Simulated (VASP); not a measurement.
# LaCr2Si2C: structure and properties in VASP, part 7 of 14

Aim: relax LaCr2Si2C, then compute properties on the relaxed cell. The start is a computed cell from the Materials Project.

VASP 6.6.1, plane waves and PAW; the level of theory is named at each step.

Still holding for the runs below: The k-mesh is coarse for a metal. A U on the itinerant d states of such a compound is hard to justify; it moves the bands at the Fermi level and favours large moments.

So far, largest spin moment in the PAW sphere (μB): step 2 (magnetic order: ferromagnetic) 2.59; step 3 (magnetic order: antiferromagnetic within the cell) 2.77; step 4 (magnetic order: antiferromagnetic, q = (0, 0, 1/2)) 2.41; step 5 (magnetic order: antiferromagnetic, q = (1/2, 1/2, 1/2)) 2.68.

### Step 8. Relaxing cell and atoms (rev-vdW-DF2 + U)

This step: rev-vdW-DF2, DFT+U (Cr d 4 eV), spin-polarised from a ferromagnetic start; plane waves and PAW (La, Cr_pv, Si, C) (VASP 6.6.1).

System of this step: LaCr2Si2C. The structure is tetragonal, space group P4/mmm (No. 123). Conventional cell: a = 4.021 Å, b = 4.021 Å, c = 5.559 Å, α = 90.00°, β = 90.00°, γ = 90.00°. Nearest to La lie 2 C at 2.78 Å and 8 Si at 3.11 Å. Nearest to Cr lie 2 C at 2.01 Å and 4 Si at 2.53 Å. Nearest to Si lie 2 Si at 2.50 to 3.06 Å and 4 Cr at 2.53 Å and 4 La at 3.11 Å. Nearest to C lie 4 Cr at 2.01 Å and 2 La at 2.78 Å. Farther neighbours are not listed.

Properties are meant for the cell that this level of theory prefers, so cell and atoms are relaxed first (ISIF = 3) until forces and stress are small; EDIFFG sets the threshold.

The input, INCAR:

```
SYSTEM = LaCr2Si2C
PREC = Accurate
ENCUT = 520
EDIFF = 1E-06
NELM = 150
ISMEAR = 0
SIGMA = 0.05
LREAL = .FALSE.
ALGO = Normal
GGA = MK
AGGAC = 0
LUSE_VDW = .TRUE.
PARAM1 = 0.1234
PARAM2 = 0.711357
ZAB_VDW = -1.8867
LASPH = .TRUE.
NBANDS = 35
ISPIN = 2
MAGMOM = -0.01 2.59 2.59 -0.14 -0.14 -0.31
LDAU = .TRUE.
LDAUTYPE = 2
LDAUL = -1 2 -1 -1
LDAUU = 0 4 0 0
LDAUJ = 0 0 0 0
LDAUPRINT = 1
LMAXMIX = 6
AMIX = 0.2
BMIX = 1E-04
AMIX_MAG = 0.8
BMIX_MAG = 1E-04
LORBIT = 11
LWAVE = .FALSE.
LCHARG = .FALSE.
KPAR = 8
IBRION = 2
NSW = 60
ISIF = 3
EDIFFG = -0.01
```

The input, POSCAR:

```
LaCr2Si2C
1.0
    4.0207253300      0.0000000000      0.0000000000
    0.0000000000      4.0207253300      0.0000000000
    0.0000000000      0.0000000000      5.5590229800
La Cr Si C
1 2 2 1
Direct
    0.0000000000      0.0000000000      0.0000000000
    0.0000000000      0.5000000000      0.5000000000
    0.5000000000      0.0000000000      0.5000000000
    0.5000000000      0.5000000000      0.7753029900
    0.5000000000      0.5000000000      0.2246970100
    0.0000000000      0.0000000000      0.5000000000
```

The input, KPOINTS:

```
Automatic mesh
0
Gamma
6 6 4
0 0 0
```

Potentials, in the order of the species: La, Cr_pv, Si and C (PBE family, release 64).

The run is started by

```console
$ mpirun -np 8 vasp_std
```

Output:

```text
[... set-up lines as in an earlier step ...]
 entering main loop
       N       E                     dE             d eps       ncg     rms          rms(c)
DAV:   1     0.462674439988E+03    0.46267E+03   -0.21805E+04  5248   0.182E+03
DAV:   2     0.343113082426E+02   -0.42836E+03   -0.39477E+03  4462   0.402E+02
DAV:   3    -0.317302872542E+02   -0.66042E+02   -0.61103E+02  5436   0.143E+02
DAV:   4    -0.367492512049E+02   -0.50190E+01   -0.47966E+01  7416   0.405E+01
DAV:   5    -0.369779493590E+02   -0.22870E+00   -0.22634E+00  6544   0.727E+00    0.330E+01
DAV:   6    -0.322933193603E+02    0.46846E+01   -0.10740E+02  6760   0.593E+01    0.211E+01
DAV:   7    -0.280028533220E+02    0.42905E+01   -0.39051E+01  6706   0.396E+01    0.978E+00
DAV:   8    -0.285263440053E+02   -0.52349E+00   -0.38991E+00  6893   0.107E+01    0.681E+00
DAV:   9    -0.288368269156E+02   -0.31048E+00   -0.14955E+00  6618   0.686E+00    0.388E+00
DAV:  10    -0.289014537567E+02   -0.64627E-01   -0.44247E-01  6700   0.362E+00    0.268E+00
DAV:  11    -0.289000961576E+02    0.13576E-02   -0.17748E-01  6165   0.206E+00    0.142E+00
DAV:  12    -0.289242589954E+02   -0.24163E-01   -0.70591E-02  6354   0.173E+00    0.481E-01
DAV:  13    -0.289275484854E+02   -0.32895E-02   -0.11320E-02  7448   0.574E-01    0.358E-01
DAV:  14    -0.289279722392E+02   -0.42375E-03   -0.23089E-03  5661   0.246E-01    0.239E-01
DAV:  15    -0.289285173369E+02   -0.54510E-03   -0.16999E-03  6496   0.175E-01    0.130E-01
DAV:  16    -0.289289964463E+02   -0.47911E-03   -0.54553E-04  6088   0.107E-01    0.606E-02
DAV:  17    -0.289290656135E+02   -0.69167E-04   -0.15082E-04  6296   0.667E-02    0.284E-02
DAV:  18    -0.289290843346E+02   -0.18721E-04   -0.27647E-05  5392   0.273E-02    0.173E-02
DAV:  19    -0.289290971463E+02   -0.12812E-04   -0.18631E-05  5709   0.229E-02    0.107E-02
DAV:  20    -0.289290987699E+02   -0.16236E-05   -0.35222E-06  5112   0.112E-02    0.531E-03
DAV:  21    -0.289290989720E+02   -0.20215E-06   -0.60889E-07  3071   0.701E-03
   1 F= -.28929099E+02 E0= -.28928326E+02  d E =-.289291E+02  mag=     4.5181
 curvature:   0.00 expect dE= 0.000E+00 dE for cont linesearch  0.000E+00
 trial: gam= 0.00000 g(F)=  0.615E-01 g(S)=  0.347E+00 ort = 0.000E+00 (trialstep = 0.100E+01)
 search vector abs. value=  0.408E+00
 bond charge predicted
       N       E                     dE             d eps       ncg     rms          rms(c)
DAV:   1    -0.342358894165E+02   -0.53068E+01   -0.89732E+01  5653   0.852E+01    0.246E+01
DAV:   2    -0.316058694211E+02    0.26300E+01   -0.60424E+01  7064   0.503E+01    0.164E+01
DAV:   3    -0.292752070517E+02    0.23307E+01   -0.14182E+01  7004   0.361E+01    0.575E+00
DAV:   4    -0.292442012745E+02    0.31006E-01   -0.22338E+00  7010   0.939E+00    0.343E+00
DAV:   5    -0.290758163680E+02    0.16838E+00   -0.47880E-01  6609   0.283E+00    0.209E+00
DAV:   6    -0.290273801733E+02    0.48436E-01   -0.10298E-01  6608   0.185E+00    0.111E+00
DAV:   7    -0.290201152207E+02    0.72650E-02   -0.32543E-02  7846   0.103E+00    0.618E-01
DAV:   8    -0.290179657704E+02    0.21495E-02   -0.11752E-02  6376   0.661E-01    0.372E-01
DAV:   9    -0.290178702528E+02    0.95518E-04   -0.18414E-03  7320   0.241E-01    0.225E-01
DAV:  10    -0.290179582074E+02   -0.87955E-04   -0.59715E-04  6876   0.132E-01    0.109E-01
DAV:  11    -0.290179841753E+02   -0.25968E-04   -0.19366E-04  7274   0.101E-01    0.555E-02
DAV:  12    -0.290180063175E+02   -0.22142E-04   -0.66984E-05  6113   0.333E-02    0.309E-02
DAV:  13    -0.290180144118E+02   -0.80943E-05   -0.31144E-05  6276   0.295E-02    0.234E-02
DAV:  14    -0.290180228193E+02   -0.84075E-05   -0.38345E-05  6465   0.291E-02    0.168E-02
DAV:  15    -0.290180294303E+02   -0.66110E-05   -0.31336E-05  6023   0.253E-02    0.153E-02
DAV:  16    -0.290180354520E+02   -0.60217E-05   -0.39513E-05  6430   0.280E-02    0.132E-02
DAV:  17    -0.290180420190E+02   -0.65670E-05   -0.92060E-05  6043   0.409E-02    0.103E-02
DAV:  18    -0.290180465872E+02   -0.45682E-05   -0.39403E-05  6064   0.254E-02    0.993E-03
DAV:  19    -0.290180474128E+02   -0.82566E-06   -0.20393E-06  4149   0.817E-03
   2 F= -.29018047E+02 E0= -.29015709E+02  d E =-.889484E-01  mag=     4.7540
[... from here on, the cycles between the ionic steps are left out ...]
   3 F= -.29054830E+02 E0= -.29053465E+02  d E =-.125731E+00  mag=     4.6133
   4 F= -.29054848E+02 E0= -.29053497E+02  d E =-.125749E+00  mag=     4.6121
   5 F= -.29074728E+02 E0= -.29073384E+02  d E =-.198796E-01  mag=     4.6576
   6 F= -.29077723E+02 E0= -.29076532E+02  d E =-.228749E-01  mag=     4.6554
   7 F= -.29078257E+02 E0= -.29077043E+02  d E =-.234086E-01  mag=     4.6574
   8 F= -.29078256E+02 E0= -.29077045E+02  d E =-.234076E-01  mag=     4.6571
   9 F= -.29079113E+02 E0= -.29077944E+02  d E =-.857095E-03  mag=     4.6597
  10 F= -.29079114E+02 E0= -.29077945E+02  d E =-.858174E-03  mag=     4.6597
 curvature:  -0.59 expect dE=-0.874E-04 dE for cont linesearch -0.411E-05
 ZBRENT: accuracy reached
 trial: gam=-0.01728 g(F)=  0.117E-04 g(S)=  0.136E-03 ort = 0.114E-03 (trialstep = 0.103E+01)
 search vector abs. value=  0.144E-03
 bond charge predicted
       N       E                     dE             d eps       ncg     rms          rms(c)
DAV:   1    -0.290798446934E+02   -0.73051E-03   -0.20006E-02  6019   0.140E+00    0.236E-01
DAV:   2    -0.290794613277E+02    0.38337E-03   -0.30495E-03  6289   0.473E-01    0.114E-01
DAV:   3    -0.290793156403E+02    0.14569E-03   -0.39711E-04  7246   0.144E-01    0.868E-02
DAV:   4    -0.290791758932E+02    0.13975E-03   -0.33890E-04  7081   0.135E-01    0.328E-02
DAV:   5    -0.290791669411E+02    0.89521E-05   -0.40584E-05  7183   0.316E-02    0.213E-02
DAV:   6    -0.290791640579E+02    0.28832E-05   -0.12849E-05  6401   0.183E-02    0.138E-02
DAV:   7    -0.290791646747E+02   -0.61680E-06   -0.17961E-06  4535   0.994E-03
  11 F= -.29079165E+02 E0= -.29078032E+02  d E =-.508551E-04  mag=     4.6605
 trial-energy change:   -0.000051  1 .order   -0.000047   -0.000150    0.000055
 step:   0.7558(harm=  0.7558)  dis= 0.00045  next Energy=   -29.079169 (dE=-0.549E-04)
 reached required accuracy - stopping structural energy minimisation
```

Wall time 19 min (8 MPI ranks of AMD EPYC 7R43, shared host); peak memory 4.5 GiB; 2.5 h of CPU time.

OUTCAR, selected parts (step 8):

```text
   k-points           NKPTS =     30   k-points in BZ     NKDIM =     30   number of bands    NBANDS=     35

   NELECT =      47.0000    total number of electrons

atom =   2  type =  2  l = 2

 onsite density matrix

spin component  1

  0.4319 -0.0000 -0.0000 -0.0000  0.0000
 -0.0000  0.7998 -0.0000  0.0000 -0.0000
 -0.0000 -0.0000  0.7487 -0.0000 -0.1033
 -0.0000  0.0000 -0.0000  0.7841 -0.0000
  0.0000 -0.0000 -0.1033 -0.0000  0.7025

spin component  2

  0.1411  0.0000  0.0000  0.0000 -0.0000
  0.0000  0.0770  0.0000 -0.0000 -0.0000
  0.0000  0.0000  0.1211  0.0000  0.1125
  0.0000 -0.0000  0.0000  0.1522 -0.0000
 -0.0000 -0.0000  0.1125 -0.0000  0.2395

 occupancies and eigenvectors

  o =  0.0532  v =  0.0000  0.0000  0.0000  0.0000  0.0000  0.0000  0.0000 -0.8560  0.0000  0.5170      0.0000  0.0000  0.0000  0.0000  0.0000  0.0000  0.0000  0.0000  0.0000  0.0000
  o =  0.0770  v =  0.0000  0.0000  0.0000  0.0000  0.0000  0.0000  1.0000  0.0000  0.0000 -0.0000      0.0000  0.0000  0.0000  0.0000  0.0000  0.0000  0.0000  0.0000  0.0000  0.0000
  o =  0.1411  v =  0.0000  0.0000  0.0000  0.0000  0.0000  1.0000  0.0000  0.0000  0.0000  0.0000      0.0000  0.0000  0.0000  0.0000  0.0000  0.0000  0.0000  0.0000  0.0000  0.0000
  o =  0.1522  v =  0.0000  0.0000  0.0000  0.0000  0.0000  0.0000  0.0000  0.0000 -1.0000  0.0000      0.0000  0.0000  0.0000  0.0000  0.0000  0.0000  0.0000  0.0000  0.0000  0.0000
  o =  0.3075  v =  0.0000  0.0000  0.0000  0.0000  0.0000  0.0000 -0.0000 -0.5170 -0.0000 -0.8560      0.0000  0.0000  0.0000  0.0000  0.0000  0.0000  0.0000  0.0000  0.0000  0.0000
  o =  0.4319  v =  1.0000  0.0000  0.0000  0.0000  0.0000  0.0000  0.0000  0.0000  0.0000  0.0000      0.0000  0.0000  0.0000  0.0000  0.0000  0.0000  0.0000  0.0000  0.0000  0.0000
  o =  0.6197  v =  0.0000 -0.0000  0.6251  0.0000  0.7806  0.0000  0.0000  0.0000  0.0000  0.0000      0.0000  0.0000  0.0000  0.0000  0.0000  0.0000  0.0000  0.0000  0.0000  0.0000
  o =  0.7841  v =  0.0000  0.0000 -0.0000  1.0000  0.0000  0.0000  0.0000  0.0000  0.0000  0.0000      0.0000  0.0000  0.0000  0.0000  0.0000  0.0000  0.0000  0.0000  0.0000  0.0000
  o =  0.7998  v =  0.0000  1.0000  0.0000 -0.0000 -0.0000  0.0000  0.0000  0.0000  0.0000  0.0000      0.0000  0.0000  0.0000  0.0000  0.0000  0.0000  0.0000  0.0000  0.0000  0.0000
  o =  0.8315  v =  0.0000 -0.0000  0.7806  0.0000 -0.6251  0.0000  0.0000  0.0000  0.0000  0.0000      0.0000  0.0000  0.0000  0.0000  0.0000  0.0000  0.0000  0.0000  0.0000  0.0000

atom =   3  type =  2  l = 2

 onsite density matrix

spin component  1

  0.4319 -0.0000  0.0000  0.0000 -0.0000
 -0.0000  0.7841  0.0000  0.0000 -0.0000
  0.0000  0.0000  0.7487 -0.0000  0.1033
  0.0000  0.0000 -0.0000  0.7998 -0.0000
 -0.0000 -0.0000  0.1033 -0.0000  0.7025

spin component  2

  0.1411 -0.0000 -0.0000 -0.0000  0.0000
 -0.0000  0.1522 -0.0000 -0.0000  0.0000
 -0.0000 -0.0000  0.1211 -0.0000 -0.1125
 -0.0000 -0.0000 -0.0000  0.0770 -0.0000
  0.0000  0.0000 -0.1125 -0.0000  0.2395

 occupancies and eigenvectors

  o =  0.0532  v =  0.0000  0.0000  0.0000  0.0000  0.0000  0.0000 -0.0000  0.8560  0.0000  0.5170      0.0000  0.0000  0.0000  0.0000  0.0000  0.0000  0.0000  0.0000  0.0000  0.0000
  o =  0.0770  v =  0.0000  0.0000  0.0000  0.0000  0.0000  0.0000  0.0000  0.0000 -1.0000  0.0000      0.0000  0.0000  0.0000  0.0000  0.0000  0.0000  0.0000  0.0000  0.0000  0.0000
  o =  0.1411  v =  0.0000  0.0000  0.0000  0.0000  0.0000  1.0000  0.0000  0.0000  0.0000  0.0000      0.0000  0.0000  0.0000  0.0000  0.0000  0.0000  0.0000  0.0000  0.0000  0.0000
  o =  0.1522  v =  0.0000  0.0000  0.0000  0.0000  0.0000  0.0000  1.0000  0.0000  0.0000 -0.0000      0.0000  0.0000  0.0000  0.0000  0.0000  0.0000  0.0000  0.0000  0.0000  0.0000
  o =  0.3075  v =  0.0000  0.0000  0.0000  0.0000  0.0000  0.0000 -0.0000  0.5170  0.0000 -0.8560      0.0000  0.0000  0.0000  0.0000  0.0000  0.0000  0.0000  0.0000  0.0000  0.0000
  o =  0.4319  v =  1.0000  0.0000  0.0000  0.0000  0.0000  0.0000  0.0000  0.0000  0.0000  0.0000      0.0000  0.0000  0.0000  0.0000  0.0000  0.0000  0.0000  0.0000  0.0000  0.0000
  o =  0.6197  v =  0.0000 -0.0000  0.6251  0.0000 -0.7806  0.0000  0.0000  0.0000  0.0000  0.0000      0.0000  0.0000  0.0000  0.0000  0.0000  0.0000  0.0000  0.0000  0.0000  0.0000
  o =  0.7841  v =  0.0000 -1.0000 -0.0000  0.0000 -0.0000  0.0000  0.0000  0.0000  0.0000  0.0000      0.0000  0.0000  0.0000  0.0000  0.0000  0.0000  0.0000  0.0000  0.0000  0.0000
  o =  0.7998  v =  0.0000 -0.0000  0.0000 -1.0000  0.0000  0.0000  0.0000  0.0000  0.0000  0.0000      0.0000  0.0000  0.0000  0.0000  0.0000  0.0000  0.0000  0.0000  0.0000  0.0000
  o =  0.8315  v =  0.0000 -0.0000  0.7806  0.0000  0.6251  0.0000  0.0000  0.0000  0.0000  0.0000      0.0000  0.0000  0.0000  0.0000  0.0000  0.0000  0.0000  0.0000  0.0000  0.0000

 E-fermi :   9.1769

 spin component 1
 k-point     1 :       0.0000    0.0000    0.0000
  band No.  band energies     occupation
    ...
     21       6.6623      1.00000
     22       6.9030      1.00000
     23       6.9030      1.00000
     24       7.5382      1.00000
     25       8.7794      1.00000
     26       9.4409      0.00000
     27       9.4409      0.00000
     28       9.4598      0.00000
     29       9.5562      0.00000
     30      11.2904      0.00000
    ...

 k-point     2 :       0.1667    0.0000    0.0000
  band No.  band energies     occupation
    ...
     22       6.7913      1.00000
     23       6.9263      1.00000
     24       7.1024      1.00000
     25       8.9876      1.00000
     26       9.1482      0.79177
     27       9.2378      0.04261
     28       9.7883      0.00000
     29       9.8987      0.00000
     30      10.2899      0.00000
     31      11.3116      0.00000
    ...

Total vdW correction in eV:      6.0054342

  Total        0.0460642      0.0460642      0.0247328      0.0000000     -0.0000000      0.0000000
  in kB        0.7819848      0.7819848      0.4198633      0.0000000     -0.0000000      0.0000000
  external PRESSURE =       0.6612776 kB  Pullay stress =       0.0000000 kB

 POSITION                                       TOTAL-FORCE (eV/Angst)
 -----------------------------------------------------------------------------------
      4.10243      4.10243      0.00000         0.000000     -0.000000      0.000000
      4.10243      2.05121      2.80391         0.000000     -0.000000      0.000000
      2.05121      4.10243      2.80391         0.000000     -0.000000      0.000000
      2.05121      2.05121      4.41467        -0.000000      0.000000      0.001434
      2.05121      2.05121      1.19316         0.000000     -0.000000     -0.001434
      4.10243      4.10243      2.80391         0.000000     -0.000000      0.000000
 -----------------------------------------------------------------------------------
    total drift:                                0.000000      0.000000     -0.000000

  FREE ENERGIE OF THE ION-ELECTRON SYSTEM (eV)
  ---------------------------------------------------
  free  energy   TOTEN  =       -29.0791646747 eV

  energy  without entropy=      -29.0768992554  energy(sigma->0) =      -29.07803197

Total vdW correction in eV:      6.0054159

 reached required accuracy - stopping structural energy minimisation

 magnetization (x)
# of ion       s       p       d       f       tot
--------------------------------------------------
    1       -0.002  -0.007   0.002  -0.029  -0.036
    2        0.009   0.017   2.728   0.000   2.755
    3        0.009   0.017   2.728   0.000   2.755
    4       -0.031  -0.120   0.000   0.000  -0.151
    5       -0.031  -0.120   0.000   0.000  -0.151
    6       -0.037  -0.317   0.000   0.000  -0.354
--------------------------------------------------
tot         -0.083  -0.529   5.458  -0.029   4.818

[... 6 parts as in an earlier step ...]

[... 15 further parts left out ...]
```

The magnetic order is the lowest of the few collinear ones that converged above; longer or canted patterns were not tried. The run keeps the 16 symmetry operations of its start, so it cannot find a distortion of lower symmetry.

Relaxation path:

```
step  energy less that of the first step (eV)  largest force (eV/Å)  pressure (GPa)  volume (Å³)
   1                                   0.0000                0.7987            6.48        89.87
   2                                  -0.0889                0.4109           -3.87        97.97
   3                                  -0.1257                0.4990           -0.92        94.96
   4                                  -0.1257                0.5050           -0.76        94.86
   5                                  -0.1456                0.2407           -0.12        94.42
   6                                  -0.1486                0.0567            0.38        94.08
   7                                  -0.1492                0.0376            0.20        94.18
   8                                  -0.1492                0.0249            0.25        94.17
   9                                  -0.1500                0.0109           -0.09        94.47
  10                                  -0.1500                0.0110           -0.06        94.47
  11                                  -0.1501                0.0014            0.07        94.38
```

```
conventional cell, symmetrised  before  after  change
                         a (Å)   4.021  4.102  +2.0 %
                         b (Å)   4.021  4.102  +2.0 %
                         c (Å)   5.559  5.608  +0.9 %
              volume (Å³/atom)   14.98  15.73  +5.0 %
```

The atoms that moved most (Å, as changes of fractional coordinates times the final cell):

```
atom     dx     dy      dz  length
 Si4  0.000  0.000   0.067   0.067
 Si5  0.000  0.000  -0.067   0.067
```

Final coordinates:

```xyz
6
Lattice="4.1024 0.0000 0.0000 0.0000 4.1024 0.0000 0.0000 0.0000 5.6078" Properties=species:S:1:pos:R:3 pbc="T T T"
La    0.0000    0.0000    0.0000
Cr    0.0000    2.0512    2.8039
Cr    2.0512    0.0000    2.8039
Si    2.0512    2.0512    4.4147
Si    2.0512    2.0512    1.1932
C     0.0000    0.0000    2.8039
```

This step gave:

| Property | Result |
| --- | --- |
| electrons | 47 |
| bands | 35 |
| irreducible k-points | 30 |
| symmetry operations | 16 |
| free energy (TOTEN) | -29.08 eV |
| energy at zero smearing | -29.08 eV |
| Fermi energy | 9.177 eV |
| pressure | 0.06613 GPa |
| moment of the cell, from the last line of the log | 4.660 μB |
| SCF cycles over all ionic steps | 111 |

Spin moment in the PAW sphere by atom:

```
atom  spin moment in the PAW sphere (μB)
 La1                               -0.04
 Cr2                                2.75
 Cr3                                2.75
 Si4                               -0.15
 Si5                               -0.15
  C6                               -0.35
```

It ends with a largest force of 0.001 eV/Å and a pressure of 0.07 GPa.

(Continued in part 8 of 14.)

[Lines on the potential files, build, host, timing and source positions are cut from VASP's logs without a mark.]

[Logs are printed without paths, hosts, clocks, repeated set-up lines and the standing remarks that a program may print on its own settings, such as how far it seeks lower states.]

[Hosts, paths, dates, database ids (printed as entryN), source tags and the programs' standing remarks are cut or masked in the printed files.]

[A measured line is paired with the nearest computed mode of its activity, which favours agreement.]

[In band tables of VASP the shares of atoms and orbitals are scaled to a sum of 1 inside the atoms' spheres.]
